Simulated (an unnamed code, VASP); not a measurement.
# RbOsCl3 in two plane-wave programs

Aim: how closely do two programs agree when they are given the same cell, functional and k mesh? The cell is generated by rule, not measured, and may not be a known phase. The cell is taken from a series of runs on this material, whose earlier steps may have relaxed, scaled, displaced or heated it; both programs get it as it stands.

Main program and level: unnamed code; plane waves, with VASP 6.6.1 beside it; PBE.

The structure was built from a prototype and need not be the compound's stable phase.

## (1) Starting point

The structure is cubic, space group Pm-3m (No. 221). Conventional cell: a = 5.366 Å, b = 5.366 Å, c = 5.366 Å, α = 90.00°, β = 90.00°, γ = 90.00°. Nearest to Rb lie 12 Cl at 3.79 Å. Nearest to Os lie 6 Cl at 2.68 Å. Cl has 2 Os at 2.68 Å and 4 Rb at 3.79 Å nearest. Farther neighbours and most contacts between anions are not listed.

Structure file:

```cif
data_structure
_symmetry_space_group_name_H-M 'Pm-3m'
_symmetry_Int_Tables_number 221
_cell_length_a 5.3658
_cell_length_b 5.3658
_cell_length_c 5.3658
_cell_angle_alpha 90.000
_cell_angle_beta 90.000
_cell_angle_gamma 90.000
_cell_volume 154.49
loop_
_atom_site_label
_atom_site_type_symbol
_atom_site_symmetry_multiplicity
_atom_site_Wyckoff_symbol
_atom_site_fract_x
_atom_site_fract_y
_atom_site_fract_z
_atom_site_occupancy
Rb1 Rb 1 a 0.00000 0.00000 0.00000 1
Os1 Os 1 b 0.50000 0.50000 0.50000 1
Cl1 Cl 3 c 0.50000 0.50000 0.00000 1
```

## (2) VASP: relaxation of cell and atoms, PBE

The relaxed volume is the usual yardstick between codes: in a stiff, nearly cubic crystal its relative difference is about their pressure difference at one cell divided by the bulk modulus.

Lines of VASP's logs that name or quote its potential files are left out.

File INCAR:

```
SYSTEM = RbOsCl3
  ALGO = Normal
  EDIFF = 1E-7
  EDIFFG = -0.01
  ENCUT = 600
  GGA = PE
  IBRION = 2
  ISIF = 3
  ISMEAR = -1
  LASPH = .TRUE.
  LCHARG = .FALSE.
  LREAL = .FALSE.
  LWAVE = .FALSE.
  NELM = 60
  NSW = 100
  PREC = Accurate
  SIGMA = 0.02
```

File POSCAR:

```
RbOsCl3
1.0
    5.3658000000      0.0000000000      0.0000000000
    0.0000000000      5.3658000000      0.0000000000
    0.0000000000      0.0000000000      5.3658000000
Rb Os Cl
1 1 3
Direct
    0.0000000000      0.0000000000      0.0000000000
    0.5000000000      0.5000000000      0.5000000000
    0.5000000000      0.5000000000      0.0000000000
    0.5000000000      0.0000000000      0.5000000000
    0.0000000000      0.5000000000      0.5000000000
```

File KPOINTS:

```
k-points
0
G
  4 4 4
  0 0 0
```

PAW data sets: Rb_sv, Os and Cl (PBE family, release 64).

Run with:

```bash
$ mpirun -np 1 vasp_std > vasp.out
```

Numbers of over 12 decimals in the logs are rounded to 6 here.

Log:

```text
[banner, memory and clock lines left out]
POSCAR found type information on POSCAR RbOsCl
 POSCAR found :  3 types and       5 ions
 LDA part: xc-table for (Slater+PW92), standard interpolation
 POSCAR, INCAR and KPOINTS ok, starting setup
 FFT: planning ... GRIDC
 FFT: planning ... GRID_SOFT
 FFT: planning ... GRID
 WAVECAR not read
 entering main loop
N       E                     dE             d eps       ncg     rms          rms(c)
DAV:   1     0.278295826638E+03    0.27830E+03   -0.17949E+04   460   0.160E+03
DAV:   2     0.343803690267E+01   -0.27486E+03   -0.27077E+03   675   0.322E+02
DAV:   3    -0.195468125919E+02   -0.22985E+02   -0.22794E+02   603   0.908E+01
DAV:   4    -0.202073983268E+02   -0.66059E+00   -0.65854E+00   713   0.168E+01
DAV:   5    -0.202229486748E+02   -0.15550E-01   -0.15549E-01   660   0.209E+00    0.106E+01
DAV:   6    -0.192328218688E+02    0.99013E+00   -0.52726E+00   645   0.115E+01    0.526E+00
DAV:   7    -0.192040787402E+02    0.28743E-01   -0.30345E-01   584   0.394E+00    0.334E+00
DAV:   8    -0.192067981662E+02   -0.27194E-02   -0.44656E-02   530   0.147E+00    0.341E-01
DAV:   9    -0.192076031285E+02   -0.80496E-03   -0.35142E-03   637   0.351E-01    0.172E-01
DAV:  10    -0.192079706639E+02   -0.36754E-03   -0.16032E-03   509   0.273E-01    0.726E-02
DAV:  11    -0.192079901052E+02   -0.19441E-04   -0.10546E-04   635   0.839E-02    0.373E-02
DAV:  12    -0.192079927855E+02   -0.26803E-05   -0.96444E-06   553   0.210E-02    0.111E-02
DAV:  13    -0.192079957955E+02   -0.30100E-05   -0.10457E-05   523   0.203E-02    0.325E-03
DAV:  14    -0.192079960846E+02   -0.28903E-06   -0.61174E-07   699   0.473E-03    0.138E-03
DAV:  15    -0.192079960968E+02   -0.12214E-07   -0.22145E-08   419   0.105E-03
   1 F= -.19207996E+02 E0= -.19197279E+02  d E =-.192080E+02
[...]
2 F= -.20190293E+02 E0= -.20182054E+02  d E =-.982297E+00
[...]
3 F= -.20231447E+02 E0= -.20223726E+02  d E =-.102345E+01
[...]
4 F= -.20231489E+02 E0= -.20223835E+02  d E =-.102349E+01
       N       E                     dE             d eps       ncg     rms          rms(c)
DAV:   1    -0.202333811773E+02   -0.18922E-02   -0.42276E-02   516   0.124E+00    0.270E-01
DAV:   2    -0.202319387295E+02    0.14424E-02   -0.29292E-03   537   0.316E-01    0.130E-01
DAV:   3    -0.202316143946E+02    0.32433E-03   -0.11963E-03   603   0.188E-01    0.554E-02
DAV:   4    -0.202316105087E+02    0.38859E-05   -0.38866E-05   638   0.303E-02    0.238E-02
DAV:   5    -0.202316062067E+02    0.43020E-05   -0.64537E-06   825   0.157E-02    0.565E-03
DAV:   6    -0.202316051855E+02    0.10212E-05   -0.28359E-07   496   0.353E-03    0.218E-03
DAV:   7    -0.202316049345E+02    0.25091E-06   -0.50163E-08   363   0.165E-03    0.626E-04
DAV:   8    -0.202316050390E+02   -0.10449E-06   -0.43225E-09   300   0.589E-04    0.252E-04
DAV:   9    -0.202316050164E+02    0.22666E-07   -0.10139E-09   314   0.270E-04
   5 F= -.20231605E+02 E0= -.20223912E+02  d E =-.116024E-03
[... lines that VASP prints between these steps are left out, but for these:]
 ZBRENT: extrapolating
 ZBRENT: bracketing found
 ZBRENT: accuracy reached
 reached required accuracy - stopping structural energy minimisation
```

From OUTCAR (step 2):

```text
 ion  position               nearest neighbor table
   1  0.000  0.000  0.000-   3 3.79   4 3.79   5 3.79   4 3.79   5 3.79   3 3.79   5 3.79   5 3.79
                             3 3.79   4 3.79   4 3.79   3 3.79
   2  0.500  0.500  0.500-   3 2.68   4 2.68   5 2.68   3 2.68   4 2.68   5 2.68
   3  0.500  0.500  0.000-   2 2.68   2 2.68   1 3.79   1 3.79   1 3.79   1 3.79
   4  0.500  0.000  0.500-   2 2.68   2 2.68   1 3.79   1 3.79   1 3.79   1 3.79
   5  0.000  0.500  0.500-   2 2.68   2 2.68   1 3.79   1 3.79   1 3.79   1 3.79

----------------------------------------------------------------------------------------

  volume of cell :     154.4911

  direct lattice vectors                    reciprocal lattice vectors
     5.365800000  0.000000000  0.000000000     0.186365500  0.000000000  0.000000000
     0.000000000  5.365800000  0.000000000     0.000000000  0.186365500  0.000000000
     0.000000000  0.000000000  5.365800000     0.000000000  0.000000000  0.186365500

 Following reciprocal coordinates:
            Coordinates               Weight
  0.000000  0.000000  0.000000      1.000000
  0.250000  0.000000  0.000000      6.000000
  0.500000  0.000000  0.000000      3.000000
  0.250000  0.250000  0.000000     12.000000
  0.500000  0.250000  0.000000     12.000000
  0.500000  0.500000  0.000000      3.000000
  0.250000  0.250000  0.250000      8.000000
  0.500000  0.250000  0.250000     12.000000
  0.500000  0.500000  0.250000      6.000000
  0.500000  0.500000  0.500000      1.000000
   k-points           NKPTS =     10   k-points in BZ     NKDIM =     10   number of bands    NBANDS=     23
   number of dos      NEDOS =    301   number of ions     NIONS =      5
   total plane-waves  NPLWV = 110592
   dimension x,y,z NGX =    48 NGY =   48 NGZ =   48
[...]
5      -7.5077      2.00000
      6      -7.5077      2.00000
      7      -7.4855      2.00000
      8      -2.8723      2.00000
      9      -2.1183      2.00000
     10      -2.1183      2.00000
     11      -0.7101      2.00000
     12      -0.7101      2.00000
     13      -0.6740      2.00000
     14      -0.3872      2.00000
     15      -0.0518      2.00000
     16      -0.0518      2.00000
     17       1.7641      2.00000
     18       2.5268      2.00000
     19       2.5268      2.00000
     20       2.8499      2.00000
     21       3.5835      0.00005
     22       6.5183      0.00000
     23       7.4599      0.00000

 k-point     3 :       0.5000    0.0000    0.0000
  band No.  band energies     occupation
      1     -23.3819      2.00000
      2     -13.1855      2.00000
      3     -12.6408      2.00000
      4     -12.5923      2.00000
      5      -7.4948      2.00000
      6      -7.4948      2.00000
      7      -7.4511      2.00000
      8      -3.4981      2.00000
      9      -2.0121      2.00000
     10      -2.0121      2.00000
     11      -1.1274      2.00000
     12      -1.1274      2.00000
     13      -1.0718      2.00000
     14      -0.5112      2.00000
     15      -0.1126      2.00000
     16      -0.1126      2.00000
     17       1.7828      2.00000
     18       2.8534      2.00000
     19       3.1795      1.99987
     20       3.1795      1.99987
     21       3.7625      0.00000
     22       8.5426      0.00000
     23       8.9581      0.00000

 k-point     4 :       0.2500    0.2500    0.0000
  band No.  band energies     occupation
      1     -23.3820      2.00000
      2     -13.1806      2.00000
      3     -12.6265      2.00000
      4     -12.6045      2.00000
      5      -7.5159      2.00000
      6      -7.4950      2.00000
      7      -7.4745      2.00000
      8      -3.1440      2.00000
      9      -2.5415      2.00000
     10      -2.0332      2.00000
     11      -1.5905      2.00000
     12      -0.8563      2.00000
     13      -0.5823      2.00000
     14      -0.5194      2.00000
     15      -0.4355      2.00000
     16       0.0423      2.00000
     17       2.5021      2.00000
     18       2.5628      2.00000
     19       2.8633      2.00000
     20       3.1485      1.99997
     21       4.8697      0.00000
     22       7.1880      0.00000
     23       8.0527      0.00000

 k-point     5 :       0.5000    0.2500    0.0000
  band No.  band energies     occupation
      1     -23.3805      2.00000
      2     -13.0523      2.00000
      3     -12.6452      2.00000
      4     -12.6064      2.00000
      5      -7.5045      2.00000
      6      -7.4832      2.00000
      7      -7.4823      2.00000
      8      -3.6818      2.00000
      9      -2.6273      2.00000
     10      -2.0147      2.00000
     11      -1.8904      2.00000
     12      -1.1902      2.00000
     13      -0.6917      2.00000
     14      -0.6906      2.00000
     15      -0.4848      2.00000
     16       0.1474      2.00000
     17       2.5385      2.00000
     18       3.1753      1.99989
     19       3.1793      1.99987
     20       3.3527      1.44308
     21       5.4425      0.00000
     22       9.1143      0.00000
     23       9.3537      0.00000

------------------------ aborting loop because EDIFF is reached ----------------------------------------

  FORCE on cell =-STRESS in cart. coord.  units (eV):
  Direction    XX          YY          ZZ          XY          YZ          ZX
  --------------------------------------------------------------------------------------
  augment   -42.05316   -42.05316   -42.05316     0.00000    -0.00000    -0.00000
  -------------------------------------------------------------------------------------
  Total       -0.0238431     -0.0238431     -0.0238431     -0.0000000      0.0000000      0.0000000
  in kB       -0.3189906     -0.3189906     -0.3189906     -0.0000000      0.0000000      0.0000000
  external PRESSURE =      -0.3189906 kB  Pullay stress =       0.0000000 kB

 VOLUME and BASIS-vectors are now :
 -----------------------------------------------------------------------------
  energy-cutoff  :      600.00
  volume of cell :      119.76
      direct lattice vectors                 reciprocal lattice vectors
     4.929073867 -0.000000000 -0.000000000     0.202877869  0.000000000 -0.000000000
    -0.000000000  4.929073867 -0.000000000     0.000000000  0.202877869  0.000000000
     0.000000000 -0.000000000  4.929073867     0.000000000  0.000000000  0.202877869

 POSITION                                       TOTAL-FORCE (eV/Angst)
 -----------------------------------------------------------------------------------
      4.92907     -0.00000     -0.00000        -0.000000     -0.000000      0.000000
      2.46454      2.46454      2.46454        -0.000000      0.000000      0.000000
      2.46454      2.46454     -0.00000        -0.000000      0.000000      0.000000
      2.46454      4.92907      2.46454         0.000000      0.000000      0.000000
     -0.00000      2.46454      2.46454        -0.000000      0.000000      0.000000
 -----------------------------------------------------------------------------------
    total drift:                                0.000000     -0.000000      0.000000

  FREE ENERGIE OF THE ION-ELECTRON SYSTEM (eV)
  ---------------------------------------------------
  free  energy   TOTEN  =       -20.2316050164 eV

  energy  without entropy=      -20.2162197894  energy(sigma->0) =      -20.22391240

 reached required accuracy - stopping structural energy minimisation

[... 5 further parts left out ...]
```

CONTCAR:

```
RbOsCl3
   1.00000000000000
     4.9290738669483920   -0.0000000000000000   -0.0000000000000000
    -0.0000000000000000    4.9290738669483920   -0.0000000000000000
     0.0000000000000000   -0.0000000000000000    4.9290738669483920
  Rb              Os              Cl
     1     1     3
Direct
     1.0000000000000000    0.0000000000000000    0.0000000000000000
     0.5000000000000000    0.5000000000000000    0.5000000000000000
     0.5000000000000000    0.5000000000000000    0.0000000000000000
     0.5000000000000000    1.0000000000000000    0.5000000000000000
     0.0000000000000000    0.5000000000000000    0.5000000000000000
```

(Continued in part 2 of 2.)

[Lines on the potential files, build, host, timing and source positions are cut from VASP's logs without a mark.]

[Logs are printed without paths, hosts, clocks, repeated set-up lines and the standing remarks that a program may print on its own settings, such as how far it seeks lower states.]

[Hosts, paths, dates, database ids (printed as entryN), source tags and the programs' standing remarks are cut or masked in the printed files.]

[VASP runs that did not converge can be left out without a line of their own.]
